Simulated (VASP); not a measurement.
Level of theory: PBE GGA, VASP's PBE PAW potentials (set 64) (plane waves; VASP 6.6.1).

Input for VASP

### INCAR
```
ALGO  =  Normal
EDIFF  =  1E-7
ENCUT  =  480
GGA  =  PE
ISIF  =  2
ISMEAR  =  0
LASPH  =  .TRUE.
LCHARG  =  .FALSE.
LREAL  =  .FALSE.
LWAVE  =  .FALSE.
NELM  =  100
PREC  =  Accurate
SIGMA  =  0.05
SYSTEM  =  Mg2Si
```

File POSCAR:
```
Mg2Si
3.2278570
  0.0000000000   0.9852216022   0.9999999263
  0.9852216022   0.0000000000   0.9999999263
  0.9852216022   0.9852216022   0.0000000000
Mg Si
2 1
Direct
  0.2500000000   0.2500000000   0.2500000000
  0.7500000000   0.7500000000   0.7500000000
  1.0000000000   0.0000000000   0.0000000000
```

KPOINTS:
```
Automatic mesh
0
Gamma
8 8 8
0 0 0
```

POTCAR, in this order: Mg Si (PBE.64 set). Program: vasp_std.

Output of the run:

File OUTCAR:
```
 ion  position               nearest neighbor table
   1  0.250  0.250  0.250-   3 2.77   3 2.77   3 2.77   3 2.77   2 3.18   2 3.18   2 3.18   2 3.18
                             2 3.23   2 3.23
   2  0.750  0.750  0.750-   3 2.77   3 2.77   3 2.77   3 2.77   1 3.18   1 3.18   1 3.18   1 3.18
                             1 3.23   1 3.23
   3  0.000  0.000  0.000-   1 2.77   2 2.77   2 2.77   2 2.77   2 2.77   1 2.77   1 2.77   1 2.77
  LATTYP: Found a body centered tetragonal cell.
 ALAT       =     4.4974175470
 C/A-ratio  =     1.4354267658
 Subroutine PRICEL returns:
 Original cell was already a primitive cell.
 Subroutine GETGRP returns: Found 16 space group operations
The static configuration has the point symmetry D_4h.
The dynamic configuration has the point symmetry D_4h.
 Subroutine INISYM returns: Found 16 space group operations
 Subroutine IBZKPT returns following result:
 Found     59 irreducible k-points:

 Following reciprocal coordinates:
            Coordinates               Weight
  0.000000  0.000000  0.000000      1.000000
  0.125000  0.000000  0.000000      8.000000
  0.250000  0.000000  0.000000      8.000000
  0.375000  0.000000  0.000000      8.000000
  0.500000  0.000000  0.000000      4.000000
  0.125000  0.125000  0.000000      2.000000
  0.250000  0.125000  0.000000      8.000000
  0.375000  0.125000  0.000000      8.000000
  0.500000  0.125000  0.000000      8.000000
 -0.375000  0.125000  0.000000      8.000000
 -0.250000  0.125000  0.000000      8.000000
 -0.125000  0.125000  0.000000      4.000000
  0.250000  0.250000  0.000000      2.000000
  0.375000  0.250000  0.000000      8.000000
  0.500000  0.250000  0.000000      8.000000
 -0.375000  0.250000  0.000000      8.000000
 -0.250000  0.250000  0.000000      4.000000
  0.375000  0.375000  0.000000      2.000000
  0.500000  0.375000  0.000000      8.000000
 -0.375000  0.375000  0.000000      4.000000
...
```

OSZICAR:
```
       N       E                     dE             d eps       ncg     rms          rms(c)
DAV:   1     0.424221253543E+01    0.42422E+01   -0.26473E+03   944   0.676E+02
DAV:   2    -0.920292492228E+01   -0.13445E+02   -0.12919E+02  1344   0.631E+01
DAV:   3    -0.946162296446E+01   -0.25870E+00   -0.25870E+00  1272   0.100E+01
DAV:   4    -0.946268154965E+01   -0.10586E-02   -0.10586E-02  1432   0.773E-01
DAV:   5    -0.946268331727E+01   -0.17676E-05   -0.17676E-05  1312   0.259E-02    0.346E+00
DAV:   6    -0.897510030105E+01    0.48758E+00   -0.12495E+00  1000   0.462E+00    0.193E+00
DAV:   7    -0.890886042487E+01    0.66240E-01   -0.38848E-01  1248   0.278E+00    0.906E-01
DAV:   8    -0.890861043297E+01    0.24999E-03   -0.10867E-02  1080   0.773E-01    0.231E-01
DAV:   9    -0.890860412195E+01    0.63110E-05   -0.14271E-04  1456   0.889E-02    0.156E-01
DAV:  10    -0.890868723882E+01   -0.83117E-04   -0.18827E-04  1080   0.799E-02    0.580E-02
DAV:  11    -0.890868230764E+01    0.49312E-05   -0.74227E-06  1160   0.146E-02    0.324E-02
DAV:  12    -0.890868071435E+01    0.15933E-05   -0.13303E-05  1056   0.171E-02    0.482E-03
DAV:  13    -0.890868080822E+01   -0.93872E-07   -0.44697E-07  1240   0.422E-03
   1 F= -.89086808E+01 E0= -.89086775E+01  d E =-.659947E-05
```

OUTCAR:
```
------------------------ aborting loop because EDIFF is reached ----------------------------------------
  FORCE on cell =-STRESS in cart. coord.  units (eV):
  Direction    XX          YY          ZZ          XY          YZ          ZX
  --------------------------------------------------------------------------------------
  Total       -0.1412784     -0.1412784     -0.6993287      0.0000000     -0.0000000      0.0000000
  in kB       -3.4669355     -3.4669355    -17.1613413      0.0000000     -0.0000000      0.0000000
  external PRESSURE =      -8.0317374 kB  Pullay stress =       0.0000000 kB
  volume of cell :       65.29
      direct lattice vectors                 reciprocal lattice vectors
     0.000000000  3.180154445  3.227856762    -0.157225068  0.157225068  0.154901545
     3.180154445  0.000000000  3.227856762     0.157225068 -0.157225068  0.154901545
     3.180154445  3.180154445  0.000000000     0.157225068  0.157225068 -0.154901545
  FREE ENERGIE OF THE ION-ELECTRON SYSTEM (eV)
  ---------------------------------------------------
  free  energy   TOTEN  =        -8.9086808082 eV

  energy  without entropy=       -8.9086742087  energy(sigma->0) =       -8.90867751
```
(Selected blocks of OUTCAR.)

The compound is Mg2Si in the antifluorite structure. This cell was strained or had an atom moved on purpose.
